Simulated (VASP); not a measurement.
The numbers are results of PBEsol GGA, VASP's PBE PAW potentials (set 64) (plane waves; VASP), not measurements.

VASP ran on this input.

KPOINTS:
```
Automatic mesh
0
Gamma
7 7 7
0 0 0
```

**POSCAR**
```
RbMnF3
1
    4.1465510000     0.0000000000     0.0000000000
    0.0000000000     4.1465510000     0.0000000000
    0.0000000000     0.0000000000     4.1465510000
Rb Mn F
1 1 3
Direct
  0.0000000000   0.0000000000   0.0000000000
  0.5000000000   0.5000000000   0.5000000000
  0.5000000000   0.0000000000   0.5000000000
  0.0000000000   0.5000000000   0.5000000000
  0.5000000000   0.5000000000   0.0000000000
```

**INCAR**
```
LMAXMIX = 4
LORBIT = 11
EDIFF = 1E-6   # SCF stop (eV)
LREAL = F
SYSTEM = RbMnF3
LASPH = T
ENCUT = 400   # plane-wave cut-off (eV)
NELM = 100   # most electronic steps
LCHARG = F
ISIF = 2
ALGO = Normal   # blocked Davidson
GGA = PS
ISMEAR = -1   # Fermi-Dirac
PREC = Accurate
SIGMA = 0.05   # width (eV)
LWAVE = F
ISPIN = 2   # spin-polarised
```

POTCAR, in this order: Rb_sv Mn_pv F (PBE.64 set). Program: vasp_std. The INCAR's line for the spin-polarised start is left out here.

The resulting files:

### OUTCAR
```
 ion  position               nearest neighbor table
   1  0.000  0.000  0.000-   3 2.93   4 2.93   5 2.93   3 2.93   4 2.93   4 2.93   5 2.93   4 2.93
                             3 2.93   5 2.93   3 2.93   5 2.93   2 3.59   2 3.59   2 3.59   2 3.59
   2  0.500  0.500  0.500-   3 2.07   4 2.07   5 2.07   5 2.07   3 2.07   4 2.07   1 3.59   1 3.59
                             1 3.59   1 3.59   1 3.59   1 3.59   1 3.59   1 3.59
   3  0.500  0.000  0.500-   2 2.07   2 2.07   1 2.93   1 2.93   1 2.93   1 2.93
   4  0.000  0.500  0.500-   2 2.07   2 2.07   1 2.93   1 2.93   1 2.93   1 2.93
   5  0.500  0.500  0.000-   2 2.07   2 2.07   1 2.93   1 2.93   1 2.93   1 2.93
  LATTYP: Found a simple cubic cell.
 ALAT       =     4.1465510000
 Subroutine PRICEL returns:
 Original cell was already a primitive cell.
 Subroutine GETGRP returns: Found 48 space group operations
The static configuration has the point symmetry O_h .
The dynamic configuration has the point symmetry O_h .
The overall configuration has the point symmetry O_h .
 Subroutine INISYM returns: Found 48 space group operations
 Subroutine IBZKPT returns following result:
 Found     20 irreducible k-points:

 Following reciprocal coordinates:
            Coordinates               Weight
  0.000000  0.000000  0.000000      1.000000
  0.142857  0.000000  0.000000      6.000000
  0.285714  0.000000  0.000000      6.000000
  0.428571  0.000000  0.000000      6.000000
  0.142857  0.142857  0.000000     12.000000
  0.285714  0.142857  0.000000     24.000000
  0.428571  0.142857  0.000000     24.000000
  0.285714  0.285714  0.000000     12.000000
  0.428571  0.285714  0.000000     24.000000
  0.428571  0.428571  0.000000     12.000000
  0.142857  0.142857  0.142857      8.000000
  0.285714  0.142857  0.142857     24.000000
  0.428571  0.142857  0.142857     24.000000
  0.285714  0.285714  0.142857     24.000000
  0.428571  0.285714  0.142857     48.000000
  0.428571  0.428571  0.142857     24.000000
  0.285714  0.285714  0.285714      8.000000
  0.428571  0.285714  0.285714     24.000000
  0.428571  0.428571  0.285714     24.000000
  0.428571  0.428571  0.428571      8.000000
   k-points           NKPTS =     20   k-points in BZ     NKDIM =     20   number of bands    NBANDS=     27
   number of dos      NEDOS =    301   number of ions     NIONS =      5
   total plane-waves  NPLWV =  21952
   dimension x,y,z NGX =    28 NGY =   28 NGZ =   28
   dimension x,y,z NGXF=    56 NGYF=   56 NGZF=   56
   ions per type =               1   1   3
   PREC   = accura    normal or accurate (medium, high low for compatibility)
   ISTART =      0    job   : 0-new  1-cont  2-samecut
   ICHARG =      2    charge: 1-file 2-atom 10-const
   ISPIN  =      2    spin polarized calculation?
   LNONCOLLINEAR =      F non collinear calculations
   LSORBIT =      F    spin-orbit coupling
   INIWAV =      1    electr: 0-lowe 1-rand  2-diag
   ENCUT  =  400.0 eV  29.40 Ry    5.42 a.u.   6.76  6.76  6.76*2*pi/ulx,y,z
   NELM   =    100;   NELMIN=  2; NELMDL= -5     # of ELM steps
   EDIFF  = 0.1E-05   stopping-criterion for ELM
   LREAL  =      F    real-space projection
   NLSPLINE    = F    spline interpolate recip. space projectors
   LMAXMIX     =    4 max onsite mixed and CHGCAR
   VOSKOWN=      0    Vosko Wilk Nusair interpolation
   EDIFFG = 0.1E-04   stopping-criterion for IOM
   NSW    =      0    number of steps for IOM
   NBLOCK =      1;   KBLOCK =      1    inner block; outer block
   IBRION =     -1    ionic relax: 0-MD 1-quasi-New 2-CG
   NFREE  =      0    steps in history (QN), initial steepest desc. (CG)
   ISIF   =      2    stress and relaxation
   ISYM   =      2    0-nonsym 1-usesym 2-fastsym
   TEIN   =    0.0    initial temperature
   TEBEG  =    0.0;   TEEND  =   0.0 temperature during run
   SMASS  =  -3.00    Nose mass-parameter (am)
   PSTRESS=    0.0 pullay stress
   NELECT =      43.0000    total number of electrons
   EFERMI =   0.00;   METHOD = LEGACY
...
```

**OSZICAR**
```
       N       E                     dE             d eps       ncg     rms          rms(c)
DAV:   1     0.397256477113E+03    0.39726E+03   -0.21343E+04  2160   0.138E+03
DAV:   2    -0.598915330487E+01   -0.40325E+03   -0.39222E+03  2686   0.402E+02
DAV:   3    -0.308001267121E+02   -0.24811E+02   -0.24694E+02  2346   0.114E+02
DAV:   4    -0.313581495306E+02   -0.55802E+00   -0.55054E+00  3226   0.162E+01
DAV:   5    -0.313654742616E+02   -0.73247E-02   -0.73141E-02  2461   0.156E+00    0.170E+01
DAV:   6    -0.291437368212E+02    0.22217E+01   -0.14174E+01  2474   0.322E+01    0.139E+01
DAV:   7    -0.291448921224E+02   -0.11553E-02   -0.10103E+00  2298   0.862E+00    0.917E+00
DAV:   8    -0.291229680967E+02    0.21924E-01   -0.12992E-01  2504   0.309E+00    0.449E+00
DAV:   9    -0.291310851357E+02   -0.81170E-02   -0.23926E-02  2298   0.169E+00    0.602E-01
DAV:  10    -0.291314585387E+02   -0.37340E-03   -0.96002E-03  2576   0.685E-01    0.146E-01
DAV:  11    -0.291317433515E+02   -0.28481E-03   -0.52049E-04  2414   0.177E-01    0.810E-02
DAV:  12    -0.291318815406E+02   -0.13819E-03   -0.16633E-04  2549   0.948E-02    0.238E-02
DAV:  13    -0.291318917207E+02   -0.10180E-04   -0.67876E-06  2365   0.223E-02    0.147E-02
DAV:  14    -0.291318921295E+02   -0.40879E-06   -0.29813E-06  2053   0.111E-02
   1 F= -.29131892E+02 E0= -.29131892E+02  d E =-.175391E-06  mag=     5.0000
```

File OUTCAR:
```
------------------------ aborting loop because EDIFF is reached ----------------------------------------
  FORCE on cell =-STRESS in cart. coord.  units (eV):
  Direction    XX          YY          ZZ          XY          YZ          ZX
  --------------------------------------------------------------------------------------
  Total       -1.5810945     -1.5810945     -1.5810945     -0.0000000     -0.0000000      0.0000000
  in kB      -35.5309965    -35.5309965    -35.5309965     -0.0000000     -0.0000000      0.0000000
  external PRESSURE =     -35.5309965 kB  Pullay stress =       0.0000000 kB
  volume of cell :       71.30
      direct lattice vectors                 reciprocal lattice vectors
     4.146551000  0.000000000  0.000000000     0.241164283  0.000000000  0.000000000
     0.000000000  4.146551000  0.000000000     0.000000000  0.241164283  0.000000000
     0.000000000  0.000000000  4.146551000     0.000000000  0.000000000  0.241164283
 POSITION                                       TOTAL-FORCE (eV/Angst)
 -----------------------------------------------------------------------------------
      0.00000      0.00000      0.00000         0.000000      0.000000      0.000000
      2.07328      2.07328      2.07328         0.000000      0.000000      0.000000
      2.07328      0.00000      2.07328         0.000000      0.000000      0.000000
      0.00000      2.07328      2.07328         0.000000      0.000000      0.000000
      2.07328      2.07328      0.00000         0.000000      0.000000      0.000000
 -----------------------------------------------------------------------------------
    total drift:                                0.000000      0.000000      0.000000
  FREE ENERGIE OF THE ION-ELECTRON SYSTEM (eV)
  ---------------------------------------------------
  free  energy   TOTEN  =       -29.1318921295 eV

  energy  without entropy=      -29.1318919541  energy(sigma->0) =      -29.13189204

 total charge

# of ion       s       p       d       tot
------------------------------------------
    1        1.936   5.364   0.027   7.328
    2        0.187   6.181   4.988  11.356
    3        1.767   4.378   0.000   6.146
    4        1.767   4.378   0.000   6.146
    5        1.767   4.378   0.000   6.146
--------------------------------------------------
tot          7.425  24.680   5.016  37.121

 magnetization (x)

# of ion       s       p       d       tot
------------------------------------------
    1       -0.000   0.000   0.000   0.001
    2        0.027   0.027   4.503   4.556
    3        0.007   0.063   0.000   0.070
    4        0.007   0.063   0.000   0.070
    5        0.007   0.063   0.000   0.070
--------------------------------------------------
tot          0.048   0.217   4.503   4.768
```
(Selected blocks of OUTCAR.)

At this cut-off the stress carries a Pulay error, which pulls relaxed volumes low. The run has a spin-polarised start. Other spin orders were not tried in this run. With one Mn per cell the state is ferromagnetic, whereas real RbMnF3 orders antiferromagnetically.

The structure comes from a computed database's RbMnF3 entry (Pm-3m); how it stands against other phases isn't given here. The cell was scaled from that entry and not relaxed at this level, so its lattice constant is not an equilibrium value.
